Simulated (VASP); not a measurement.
VASP input:

### POSCAR
```
MnSb
1
    3.7932910000     0.0000000000     0.0000000000
   -1.8966450000     3.2850860000     0.0000000000
    0.0000000000     0.0000000000    12.7971440000
Mn Sb
4 4
Direct
  0.3333330000   0.6666670000   0.1250000000
  0.6666670000   0.3333330000   0.6250000000
  0.6666670000   0.3333330000   0.8750000000
  0.3333330000   0.6666670000   0.3750000000
  0.0000000000   0.0000000000   0.0000000000
  0.0000000000   0.0000000000   0.5000000000
  0.3333330000   0.6666670000   0.7500000000
  0.6666670000   0.3333330000   0.2500000000
```

**KPOINTS**
```
Automatic mesh
0
Gamma
2 2 1
0 0 0
```

**INCAR**
```
SYSTEM = MnSb
PREC = Accurate; ENCUT = 300; LREAL = F
LASPH = T
EDIFF = 1E-6; NELM = 100; ALGO = Normal
LMAXMIX = 4
ISMEAR = 1; SIGMA = 0.136
MAGMOM = 4*4.0 4*0.0
ISPIN = 2
ISIF = 2
LWAVE = F; LCHARG = F; LORBIT = 11
```

POTCAR, in this order: Mn_pv Sb (LDA.64 set). Program: vasp_std.

Q: Translate this LDA calculation to the unnamed code.

A: One equivalent input (not run):
Unnamed-code input:
```yaml
crystal:
  lattice:
    - [3.7932910, 0.0000000, 0.0000000]
    - [-1.8966450, 3.2850860, 0.0000000]
    - [0.0000000, 0.0000000, 12.7971440]
  atoms:
    - { symbol: Mn, position: [0.3333330, 0.6666670, 0.1250000], spin: 4 }
    - { symbol: Mn, position: [0.6666670, 0.3333330, 0.6250000], spin: 4 }
    - { symbol: Mn, position: [0.6666670, 0.3333330, 0.8750000], spin: 4 }
    - { symbol: Mn, position: [0.3333330, 0.6666670, 0.3750000], spin: 4 }
    - { symbol: Sb, position: [0.0000000, 0.0000000, 0.0000000] }
    - { symbol: Sb, position: [0.0000000, 0.0000000, 0.5000000] }
    - { symbol: Sb, position: [0.3333330, 0.6666670, 0.7500000] }
    - { symbol: Sb, position: [0.6666670, 0.3333330, 0.2500000] }
kpoints:
  mp_grid: { grid: [2, 2, 1] }
hamiltonian:
  xc: lda
  pseudopotentials: { kind: paw }
magnetization: { spin_polarized: true }
scf:
  occupations: { method: methfessel_paxton, width: 0.136 }
  max_iter: 100
output: { forces: true, stress: true, eigenvalues: true }
```
The two are equivalent in intent, not identical: each code has its own PAW files, so the cut-off isn't converted (ENCUT is set for VASP's; basis.ecutwfc is left out, and the unnamed code then takes the one that its files recommend); the unnamed code stops its SCF on the density residual and VASP on the energy change (EDIFF); the unnamed code's lda is the Perdew-Wang form, while the LDA potentials of VASP carry Perdew-Zunger's.

The structure was generated: MnSb was put into an ordered model structure, which need not be its known phase. The cell was not relaxed at this level. The k-mesh is coarse (spacing up to 0.96 per Å, 2π included), so the numbers may not be converged in it. The run is one of a series of settings (KPOINTS 2×2×1 Γ-centred mesh against the base run), some of them coarse on purpose.
